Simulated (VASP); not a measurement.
# PmO (P-6m2) in VASP: a series of runs, part 2 of 2

VASP 6.6.1.

**4. Single point, r2SCAN+U, collinear spin, antiferromagnetic start**

This run uses another cell than the first one, of the same volume but with other edges.

INCAR

```
ALGO = Normal ; EDIFF = 1E-6
ENCUT = 520 ; ISIF = 2
ISMEAR = 0 ; ISPIN = 2
LASPH = T ; LCHARG = F
LDAU = T ; LDAUJ = 0 0
LDAUL = 3 -1 ; LDAUPRINT = 1
LDAUTYPE = 2 ; LDAUU = 3 0
LMAXMIX = 6 ; LMIXTAU = T
LORBIT = 11 ; LREAL = F
LWAVE = F ; MAGMOM = 4 -4 0 0
METAGGA = R2SCAN ; NBANDS = 33
NELM = 120 ; PREC = Accurate
SIGMA = 0.05
```

KPOINTS

```
k-points
0
Gamma
  7 7 3
```

POSCAR

```
PmO
1.0
    3.1559110400      0.0000000000      0.0000000000
   -1.5779555200      2.7330991300      0.0000000000
    0.0000000000      0.0000000000      6.1600256200
Pm O
2 2
Direct
    0.0000000000      0.0000000000      0.0000000000
    0.0000000000      0.0000000000      0.5000000000
    0.6666666667      0.3333333333      0.2500000000
    0.6666666667      0.3333333333      0.7500000000
```

Launch:

```console
$ cat potpaw_PBE.64/Pm/POTCAR potpaw_PBE.64/O/POTCAR > POTCAR
$ mpirun -np 1 vasp_std > vasp.out
```

Run time: 2.7 min. Hardware: 1 thread of Intel Xeon 6975P-C (Granite Rapids), shared host; peak memory 0.23 GiB.

Results (log left out):

* Free energy: -89.5937 eV
* Pressure: 37.4 GPa
* Band gap on the k mesh: none (metal or under the smearing width)
* Net moment: 0.00 μB per cell
* Site moments: Pm +4.59, -4.59; O +0.00 μB
* Valence electrons inside the program's atomic spheres: Pm 12.79; O 5.10

Stress tensor (GPa, compression positive):
```
38.89  0.00  0.00
 0.00 38.89  0.00
 0.00  0.00 34.40
```

Levels at points of the mesh, in eV from the Fermi level:
Spin up:
| k point | band 19 | band 20 | band 21 | band 22 | band 23 | band 24 |
| --- | --- | --- | --- | --- | --- | --- |
| (0.00, 0.00, 0.00) | -1.30 | -1.30 | -0.09 | -0.09 | 1.20 | 2.29 |
Spin down:
```csv
k point,band 17,band 18,band 19,band 20,band 21,band 22,band 23,band 24,band 25,band 26
"(0.00, 0.00, 0.00)",-1.91,-1.35,-1.30,-1.30,-0.09,-0.09,1.20,2.29,2.69,2.69
```

Eigenvalues of the final occupation matrices:
| site | spin | trace | eigenvalues |
| --- | --- | --- | --- |
| site 1 f | 1 | 4.56 | 0.00 0.00 0.84 0.84 0.96 0.96 0.97 |
| site 1 f | 2 | 0.04 | 0.00 0.00 0.00 0.01 0.01 0.01 0.01 |
| site 2 f | 1 | 0.04 | 0.00 0.00 0.00 0.01 0.01 0.01 0.01 |
| site 2 f | 2 | 4.56 | 0.00 0.00 0.84 0.84 0.96 0.96 0.97 |

Caveat: the magnetic or orbital state may not be the lowest; the pressure on the cell as given is tens of GPa; the PAW data sets were made with another functional, which shifts forces and pressure a little; spin-orbit coupling is left out, which moves the levels of the heavy elements. The state reached can hang on the start; a lower one may exist.

**5. Single point, r2SCAN+U, collinear spin, random start**

This run uses another cell than the first one: it holds 2 atoms, not 4.

INCAR

```
  PREC = Accurate
  ENCUT = 520
  EDIFF = 1E-6
  ISMEAR = 0
  SIGMA = 0.05
  LREAL = False
  LASPH = True
  NELM = 120
  ALGO = Normal
  ISIF = 2
  LWAVE = False
  LCHARG = False
  ISPIN = 2
  MAGMOM = -1.22 0
  LORBIT = 11
  LMAXMIX = 6
  LDAU = True
  LDAUTYPE = 2
  LDAUL = 3 -1
  LDAUU = 3 0
  LDAUJ = 0 0
  LDAUPRINT = 1
  METAGGA = R2SCAN
  LMIXTAU = True
  NBANDS = 22
```

KPOINTS

```
Automatic mesh
0
Gamma
  7 7 6
```

POSCAR

```
PmO
1.0
    3.1559110400      0.0000000000      0.0000000000
   -1.5779555200      2.7330991300      0.0000000000
    0.0000000000      0.0000000000      3.0800128100
Pm O
1 1
Direct
    0.0000000000      0.0000000000      0.0000000000
    0.6666666667      0.3333333333      0.5000000000
```

Launch:

```console
$ cat potpaw_PBE.64/Pm/POTCAR potpaw_PBE.64/O/POTCAR > POTCAR
$ mpirun -np 1 vasp_std > vasp.out
```

Run time: 72 s. Hardware: 1 thread of Intel Xeon 6975P-C (Granite Rapids), shared host; peak memory 0.19 GiB.

The run converged. Its results:

| Item | Value |
| --- | --- |
| Free energy | -44.8402 eV |
| Pressure | 37.6 GPa |
| Band gap on the k mesh | none (metal or under the smearing width) |
| Net moment | -4.91 μB per cell |
| Site moments | Pm -4.64; O +0.06 μB |
| Valence electrons inside the program's atomic spheres | Pm 12.78; O 5.11 |

Stress tensor (GPa, compression positive):
```
39.99  0.00  0.00
 0.00 39.99  0.00
 0.00  0.00 32.74
```

Levels at points of the mesh, in eV from the Fermi level:
Spin up:
```csv
k point,band 5,band 6,band 7,band 8,band 9,band 10,band 11,band 12
"(0.00, 0.00, 0.00)",-17.25,-5.17,-5.17,-4.00,-0.76,2.13,4.99,4.99
"(0.00, 0.00, 0.50)",-15.67,-6.76,-5.18,-5.18,2.61,3.39,3.39,4.93
```
Spin down:
```csv
k point,band 9,band 10,band 11,band 12,band 13,band 14,band 15,band 16,band 17,band 18
"(0.00, 0.00, 0.00)",-2.06,-2.00,-1.59,-1.59,-0.28,-0.28,0.83,3.80,3.90,4.27
"(0.00, 0.00, 0.50)",-2.06,-1.37,-1.37,0.06,0.06,1.04,2.13,2.13,2.91,3.92
```

Eigenvalues of the final occupation matrices:
```tsv
site	spin	trace	eigenvalues
site 1 f	1	0.04	0.00 0.00 0.00 0.01 0.01 0.01 0.01
site 1 f	2	4.51	0.01 0.01 0.80 0.80 0.96 0.96 0.97
```

Caveat: the magnetic or orbital state may not be the lowest; the pressure on the cell as given is tens of GPa; the PAW data sets were made with another functional, which shifts forces and pressure a little; spin-orbit coupling is left out, which moves the levels of the heavy elements.

**6. Single point, r2SCAN+U, collinear spin, ferromagnetic start**

This run uses another cell than the first one: it holds 2 atoms, not 4.

INCAR

```
SYSTEM = PmO
PREC = Accurate ; ENCUT = 520
EDIFF = 1E-6 ; ISMEAR = 0
SIGMA = 0.05 ; LREAL = .FALSE.
LASPH = .TRUE. ; NELM = 150
ALGO = Normal ; ISIF = 2
LWAVE = .FALSE. ; LCHARG = .FALSE.
ISPIN = 2 ; MAGMOM = 4 0
LORBIT = 11 ; NUPDOWN = 4
LMAXMIX = 6 ; LDAU = .TRUE.
LDAUTYPE = 2 ; LDAUL = 3 -1
LDAUU = 3 0 ; LDAUJ = 0 0
LDAUPRINT = 1 ; METAGGA = R2SCAN
LMIXTAU = .TRUE. ; NBANDS = 22
```

KPOINTS

```
regular mesh
0
G
  7 7 6
  0 0 0
```

POSCAR is that of step 5.

Potentials or basis: VASP PAW PBE potentials, release 64 (Pm, O).

Launch:

```console
$ cat potpaw_PBE.64/Pm/POTCAR potpaw_PBE.64/O/POTCAR > POTCAR
$ mpirun -np 1 vasp_std > vasp.out
```

Run time: 60 s. Hardware: 1 thread of Intel Xeon 6975P-C (Granite Rapids), shared host; peak memory 0.18 GiB.

The run converged. Its results:

- Free energy: -44.0348 eV
- Pressure: 32.7 GPa
- Net moment: 4.00 μB per cell
- Site moments: Pm +4.02; O -0.07 μB
- Valence electrons inside the program's atomic spheres: Pm 12.63; O 5.10

Stress tensor (GPa, compression positive):
```
34.77  0.00  0.00
 0.00 34.77  0.00
 0.00  0.00 28.69
```

Eigenvalues of the final occupation matrices:
```csv
site,spin,trace,eigenvalues
site 1 f,1,4.20,0.02 0.02 0.29 0.95 0.97 0.97 0.98
site 1 f,2,0.08,0.00 0.01 0.01 0.01 0.01 0.01 0.03
```

Caveat: the magnetic or orbital state may not be the lowest; the pressure on the cell as given is tens of GPa; the PAW data sets were made with another functional, which shifts forces and pressure a little; spin-orbit coupling is left out, which moves the levels of the heavy elements; the total moment is fixed, so each spin has its own Fermi level.

**7. Overview**

| spin | U | fixed moment (μB) | k mesh | supercell matrix | gap on the mesh (eV) | pressure (GPa) | moment (μB) |
| --- | --- | --- | --- | --- | --- | --- | --- |
| collinear, antiferromagnetic start | Pm f U = 5 eV | - | 6 × 4 × 6 | [1, 1, 0, -1, 1, 0, 0, 0, 1] | none | 34.4 | 0.00 |
| collinear, ferromagnetic start | Pm f U = 5 eV | 0 | 7 × 7 × 6 | - | - | 34.8 | 0.00 |
| collinear, antiferromagnetic start | Pm f U = 3 eV | - | 7 × 7 × 3 | [1, 0, 0, 0, 1, 0, 0, 0, 2] | none | 37.4 | 0.00 |
| collinear, random start | Pm f U = 3 eV | - | 7 × 7 × 6 | - | none | 37.6 | 4.91 |
| collinear, ferromagnetic start | Pm f U = 3 eV | 4 | 7 × 7 × 6 | - | - | 32.7 | 4.00 |

Alike in all rows: task single point; level r2SCAN+U; potentials or basis VASP PAW PBE potentials, release 64 (Pm, O); cell as given; cutoff (eV) 520; smearing gaussian 0.05 eV.

Every run on the cell as given and a fine mesh finds a metal.

Caveats: the magnetic or orbital state may not be the lowest; the pressure on the cell as given is tens of GPa; the PAW data sets were made with another functional, which shifts forces and pressure a little; spin-orbit coupling is left out, which moves the levels of the heavy elements; the total moment is fixed, so each spin has its own Fermi level (some runs); the moment is held away from its start (some runs).

Total energies depend on the potentials used, so only differences within one code and one set of settings carry meaning.
